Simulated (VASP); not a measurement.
Computed with PBEsol GGA, VASP's PBE PAW potentials (set 64) (plane waves; VASP 6.6.1).

VASP input:

File POSCAR:
```
MnC
1
    0.0000000000     2.4826060000     2.4826060000
    2.4826060000     0.0000000000     2.4826060000
    2.4826060000     2.4826060000     0.0000000000
Mn C
1 1
Direct
  0.0000000000   0.0000000000   0.0000000000
  0.2500000000   0.2500000000   0.2500000000
```

**INCAR**
```
! general
SYSTEM  = MnC
PREC    = Accurate
ENCUT   = 520   ! plane-wave cut-off (eV)
LREAL   = .FALSE.   ! projection in real space or not
LASPH   = .TRUE.

! electronic loop
EDIFF   = 1E-6
NELM    = 100   ! most electronic steps
ALGO    = Normal
LMAXMIX = 4

! smearing
ISMEAR  = 1   ! Methfessel-Paxton
SIGMA   = 0.1   ! width (eV)

! functional
GGA     = PS   ! PBEsol

! spin
ISPIN   = 2
MAGMOM  = 4.0 0.0

! ions
IBRION  = 2   ! conjugate gradients
NSW     = 60   ! most ionic steps
ISIF    = 3   ! ions, shape and volume
EDIFFG  = -0.01

! output
LWAVE   = .FALSE.
LCHARG  = .FALSE.
LORBIT  = 10
```

**KPOINTS**
```
Automatic mesh
0
Gamma
11 11 11
0 0 0
```

POTCAR, in this order: Mn_pv C (PBE.64 set). Program: vasp_std.

Output of the run:

### OUTCAR
```
 ion  position               nearest neighbor table
   1  0.000  0.000  0.000-   2 2.15   2 2.15   2 2.15   2 2.15
   2  0.250  0.250  0.250-   1 2.15   1 2.15   1 2.15   1 2.15
  LATTYP: Found a face centered cubic cell.
 ALAT       =     4.9652120000
 Subroutine PRICEL returns:
 Original cell was already a primitive cell.
 Subroutine GETGRP returns: Found 24 space group operations
The static configuration has the point symmetry T_d .
The dynamic configuration has the point symmetry T_d .
The overall configuration has the point symmetry T_d .
 Subroutine INISYM returns: Found 24 space group operations
 Subroutine IBZKPT returns following result:
 Found     56 irreducible k-points:

 Following reciprocal coordinates:
            Coordinates               Weight
  0.000000  0.000000  0.000000      1.000000
  0.090909  0.000000  0.000000      8.000000
  0.181818  0.000000  0.000000      8.000000
  0.272727  0.000000  0.000000      8.000000
  0.363636  0.000000  0.000000      8.000000
  0.454545  0.000000  0.000000      8.000000
  0.090909  0.090909  0.000000      6.000000
  0.181818  0.090909  0.000000     24.000000
  0.272727  0.090909  0.000000     24.000000
  0.363636  0.090909  0.000000     24.000000
  0.454545  0.090909  0.000000     24.000000
 -0.454545  0.090909  0.000000     24.000000
 -0.363636  0.090909  0.000000     24.000000
 -0.272727  0.090909  0.000000     24.000000
 -0.181818  0.090909  0.000000     24.000000
 -0.090909  0.090909  0.000000     12.000000
  0.181818  0.181818  0.000000      6.000000
  0.272727  0.181818  0.000000     24.000000
  0.363636  0.181818  0.000000     24.000000
  0.454545  0.181818  0.000000     24.000000
 -0.454545  0.181818  0.000000     24.000000
 -0.363636  0.181818  0.000000     24.000000
 -0.272727  0.181818  0.000000     24.000000
 -0.181818  0.181818  0.000000     12.000000
  0.272727  0.272727  0.000000      6.000000
  0.363636  0.272727  0.000000     24.000000
  0.454545  0.272727  0.000000     24.000000
 -0.454545  0.272727  0.000000     24.000000
 -0.363636  0.272727  0.000000     24.000000
 -0.272727  0.272727  0.000000     12.000000
  0.363636  0.363636  0.000000      6.000000
  0.454545  0.363636  0.000000     24.000000
 -0.454545  0.363636  0.000000     24.000000
 -0.363636  0.363636  0.000000     12.000000
  0.454545  0.454545  0.000000      6.000000
 -0.454545  0.454545  0.000000     12.000000
  0.272727  0.181818  0.090909     24.000000
  0.363636  0.181818  0.090909     48.000000
  0.454545  0.181818  0.090909     48.000000
 -0.454545  0.181818  0.090909     48.000000
   k-points           NKPTS =     56   k-points in BZ     NKDIM =     56   number of bands    NBANDS=     14
   number of dos      NEDOS =    301   number of ions     NIONS =      2
   total plane-waves  NPLWV =  21952
   dimension x,y,z NGX =    28 NGY =   28 NGZ =   28
   dimension x,y,z NGXF=    56 NGYF=   56 NGZF=   56
   ions per type =               1   1
   PREC   = accura    normal or accurate (medium, high low for compatibility)
   ISTART =      0    job   : 0-new  1-cont  2-samecut
   ICHARG =      2    charge: 1-file 2-atom 10-const
   ISPIN  =      2    spin polarized calculation?
   LNONCOLLINEAR =      F non collinear calculations
   LSORBIT =      F    spin-orbit coupling
   INIWAV =      1    electr: 0-lowe 1-rand  2-diag
   ENCUT  =  520.0 eV  38.22 Ry    6.18 a.u.   6.53  6.53  6.53*2*pi/ulx,y,z
   NELM   =    100;   NELMIN=  2; NELMDL= -5     # of ELM steps
   EDIFF  = 0.1E-05   stopping-criterion for ELM
   LREAL  =      F    real-space projection
   NLSPLINE    = F    spline interpolate recip. space projectors
...
```

OSZICAR:
```
       N       E                     dE             d eps       ncg     rms          rms(c)
DAV:   1     0.121413202939E+03    0.12141E+03   -0.98439E+03  3152   0.128E+03
DAV:   2    -0.153530587430E+02   -0.13677E+03   -0.13082E+03  3352   0.337E+02
DAV:   3    -0.218431201453E+02   -0.64901E+01   -0.63867E+01  3826   0.770E+01
DAV:   4    -0.219461809768E+02   -0.10306E+00   -0.10304E+00  3544   0.104E+01
DAV:   5    -0.219476022947E+02   -0.14213E-02   -0.14213E-02  3886   0.125E+00    0.205E+01
DAV:   6    -0.276465508547E+02   -0.56989E+01   -0.59222E+01  3720   0.953E+01    0.384E+01
DAV:   7    -0.167946155452E+02    0.10852E+02   -0.33669E+01  3322   0.731E+01    0.748E+00
DAV:   8    -0.167704512023E+02    0.24164E-01   -0.15724E+00  3268   0.116E+01    0.383E+00
DAV:   9    -0.168301009911E+02   -0.59650E-01   -0.14766E-01  3718   0.412E+00    0.199E+00
DAV:  10    -0.168609946440E+02   -0.30894E-01   -0.72089E-02  4372   0.297E+00    0.918E-01
DAV:  11    -0.168577977284E+02    0.31969E-02   -0.32164E-02  4516   0.167E+00    0.112E+00
DAV:  12    -0.168629499442E+02   -0.51522E-02   -0.16767E-02  3566   0.168E+00    0.247E-01
DAV:  13    -0.168625176086E+02    0.43234E-03   -0.15024E-03  3518   0.489E-01    0.107E-01
DAV:  14    -0.168625172625E+02    0.34608E-06   -0.19274E-04  3976   0.139E-01    0.628E-02
DAV:  15    -0.168625171925E+02    0.70000E-07   -0.11595E-05  3490   0.326E-02    0.674E-02
DAV:  16    -0.168625423307E+02   -0.25138E-04   -0.38397E-05  3708   0.866E-02    0.901E-03
DAV:  17    -0.168625428261E+02   -0.49538E-06   -0.38299E-06  3320   0.161E-02
   1 F= -.16862543E+02 E0= -.16862318E+02  d E =-.168625E+02  mag=     2.8019
       N       E                     dE             d eps       ncg     rms          rms(c)
DAV:   1    -0.809870140291E+02   -0.64124E+02   -0.71550E+02  3142   0.377E+02    0.807E+01
DAV:   2    -0.278111313653E+02    0.53176E+02   -0.22042E+02  3148   0.277E+02    0.320E+01
DAV:   3    -0.232335210134E+02    0.45776E+01   -0.75916E+01  3430   0.125E+02    0.221E+01
DAV:   4    -0.187330934255E+02    0.45004E+01   -0.11956E+01  3326   0.591E+01    0.139E+01
DAV:   5    -0.185925302287E+02    0.14056E+00   -0.88194E-01  3682   0.121E+01    0.622E+00
DAV:   6    -0.185735506304E+02    0.18980E-01   -0.20345E-01  3730   0.553E+00    0.201E+00
DAV:   7    -0.185530618208E+02    0.20489E-01   -0.37142E-02  3750   0.378E+00    0.583E-01
DAV:   8    -0.185532684987E+02   -0.20668E-03   -0.64059E-03  3960   0.118E+00    0.185E-01
DAV:   9    -0.185531799049E+02    0.88594E-04   -0.61617E-04  3334   0.329E-01    0.125E-01
DAV:  10    -0.185531574147E+02    0.22490E-04   -0.85484E-05  3902   0.849E-02    0.477E-02
DAV:  11    -0.185531386791E+02    0.18736E-04   -0.18958E-05  3292   0.555E-02    0.214E-02
DAV:  12    -0.185531389747E+02   -0.29554E-06   -0.57269E-06  3316   0.306E-02
   2 F= -.18553139E+02 E0= -.18553243E+02  d E =-.169060E+01  mag=    -0.9985
       N       E                     dE             d eps       ncg     rms          rms(c)
DAV:   1    -0.186290522798E+02   -0.75914E-01   -0.65855E-01  3136   0.153E+01    0.290E+00
DAV:   2    -0.186549832690E+02   -0.25931E-01   -0.47572E-01  3172   0.145E+01    0.314E+00
DAV:   3    -0.185561984798E+02    0.98785E-01   -0.12814E-01  3220   0.759E+00    0.334E-01
DAV:   4    -0.185550842438E+02    0.11142E-02   -0.69852E-03  3430   0.658E-01    0.220E-01
DAV:   5    -0.185549649746E+02    0.11927E-03   -0.22091E-04  3616   0.229E-01    0.734E-02
DAV:   6    -0.185549378952E+02    0.27079E-04   -0.77508E-05  4220   0.944E-02    0.325E-02
DAV:   7    -0.185549317868E+02    0.61083E-05   -0.34170E-05  3688   0.765E-02    0.527E-03
DAV:   8    -0.185549323357E+02   -0.54887E-06   -0.15582E-06  2736   0.152E-02
   3 F= -.18554932E+02 E0= -.18555087E+02  d E =-.169239E+01  mag=    -0.9971
       N       E                     dE             d eps       ncg     rms          rms(c)
DAV:   1    -0.185549434873E+02   -0.11700E-04   -0.26301E-05  3136   0.953E-02    0.193E-02
DAV:   2    -0.185549445781E+02   -0.10908E-05   -0.19785E-05  3196   0.940E-02    0.205E-02
DAV:   3    -0.185549403808E+02    0.41973E-05   -0.57308E-06  3226   0.505E-02    0.238E-03
DAV:   4    -0.185549403284E+02    0.52354E-07   -0.28859E-07  1568   0.472E-03
   4 F= -.18554940E+02 E0= -.18555095E+02  d E =-.799271E-05  mag=    -0.9971
       N       E                     dE             d eps       ncg     rms          rms(c)
DAV:   1    -0.185549886220E+02   -0.48241E-04   -0.24010E-04  3136   0.289E-01    0.558E-02
DAV:   2    -0.185549968599E+02   -0.82379E-05   -0.16485E-04  3166   0.271E-01    0.593E-02
DAV:   3    -0.185549622260E+02    0.34634E-04   -0.47385E-05  3240   0.145E-01    0.669E-03
DAV:   4    -0.185549617651E+02    0.46087E-06   -0.25825E-06  3268   0.135E-02
   5 F= -.18554962E+02 E0= -.18555115E+02  d E =-.294294E-04  mag=    -0.9971
       N       E                     dE             d eps       ncg     rms          rms(c)
DAV:   1    -0.185549619103E+02    0.31573E-06   -0.38953E-08  1568   0.274E-03    0.149E-03
DAV:   2    -0.185549619059E+02    0.43387E-08   -0.18601E-08  1568   0.302E-03
   6 F= -.18554962E+02 E0= -.18555115E+02  d E =-.140795E-06  mag=    -0.9971
       N       E                     dE             d eps       ncg     rms          rms(c)
DAV:   1    -0.185549624125E+02   -0.50223E-06   -0.25822E-07  1568   0.995E-03    0.175E-03
DAV:   2    -0.185549624211E+02   -0.85724E-08   -0.11227E-07  1568   0.730E-03
   7 F= -.18554962E+02 E0= -.18555115E+02  d E =-.655938E-06  mag=    -0.9971
       N       E                     dE             d eps       ncg     rms          rms(c)
DAV:   1    -0.185549634515E+02   -0.10390E-05   -0.85593E-07  1568   0.184E-02    0.294E-03
DAV:   2    -0.185549634772E+02   -0.25662E-07   -0.38602E-07  1568   0.134E-02
   8 F= -.18554963E+02 E0= -.18555116E+02  d E =-.171201E-05  mag=    -0.9971
       N       E                     dE             d eps       ncg     rms          rms(c)
DAV:   1    -0.185549656419E+02   -0.21904E-05   -0.33248E-06  3136   0.358E-02    0.581E-03
DAV:   2    -0.185549657306E+02   -0.88636E-07   -0.16200E-06  2750   0.272E-02
   9 F= -.18554966E+02 E0= -.18555118E+02  d E =-.396543E-05  mag=    -0.9971
       N       E                     dE             d eps       ncg     rms          rms(c)
DAV:   1    -0.185549703946E+02   -0.47527E-05   -0.13223E-05  3136   0.715E-02    0.116E-02
DAV:   2    -0.185549707021E+02   -0.30749E-06   -0.65731E-06  3136   0.545E-02
  10 F= -.18554971E+02 E0= -.18555123E+02  d E =-.893698E-05  mag=    -0.9971
```

OUTCAR:
```
------------------------ aborting loop because EDIFF is reached ----------------------------------------
  FORCE on cell =-STRESS in cart. coord.  units (eV):
  Direction    XX          YY          ZZ          XY          YZ          ZX
  --------------------------------------------------------------------------------------
  Total       -0.0144286     -0.0144286     -0.0144286     -0.0000000     -0.0000000      0.0000000
  in kB       -1.1834057     -1.1834057     -1.1834057     -0.0000000     -0.0000000      0.0000000
  external PRESSURE =      -1.1834057 kB  Pullay stress =       0.0000000 kB
  volume of cell :       19.53
      direct lattice vectors                 reciprocal lattice vectors
     0.000000000  2.137584126  2.137584126    -0.233908923  0.233908923  0.233908923
     2.137584126 -0.000000000  2.137584126     0.233908923 -0.233908923  0.233908923
     2.137584126  2.137584126  0.000000000     0.233908923  0.233908923 -0.233908923
 POSITION                                       TOTAL-FORCE (eV/Angst)
 -----------------------------------------------------------------------------------
      0.00000      0.00000      0.00000         0.000000      0.000000      0.000000
      1.06879      1.06879      1.06879        -0.000000     -0.000000     -0.000000
 -----------------------------------------------------------------------------------
    total drift:                               -0.000001     -0.000001     -0.000001
  FREE ENERGIE OF THE ION-ELECTRON SYSTEM (eV)
  ---------------------------------------------------
  free  energy   TOTEN  =       -18.5549707021 eV

  energy  without entropy=      -18.5554274480  energy(sigma->0) =      -18.55512295

 total charge

# of ion       s       p       d       tot
------------------------------------------
    1        0.410   6.446   5.346  12.202
    2        0.917   1.532   0.000   2.449
--------------------------------------------------
tot          1.327   7.978   5.346  14.651

 magnetization (x)

# of ion       s       p       d       tot
------------------------------------------
    1        0.001   0.011  -1.153  -1.141
    2        0.013   0.095   0.000   0.108
--------------------------------------------------
tot          0.014   0.107  -1.153  -1.033

 reached required accuracy - stopping structural energy minimisation
```
(Selected blocks of OUTCAR.)

CONTCAR:
```
MnC
   1.00000000000000
     0.0000000000000000    2.1375841255411046    2.1375841255411046
     2.1375841255411046   -0.0000000000000000    2.1375841255411046
     2.1375841255411046    2.1375841255411046    0.0000000000000000
  Mn              C
     1     1
Direct
     0.0000000000000000    0.0000000000000000    0.0000000000000000
     0.2500000000000000    0.2500000000000000    0.2500000000000000
```

Energy and stress use the plane-wave basis of the starting cell. The moments were started parallel, and other spin orders were not tried in this run.

The structure was generated: MnC was put into the zinc blende type (F-43m), which need not be its known phase. This run relaxes it. Symmetry was kept, so distortions that lower it aren't found.
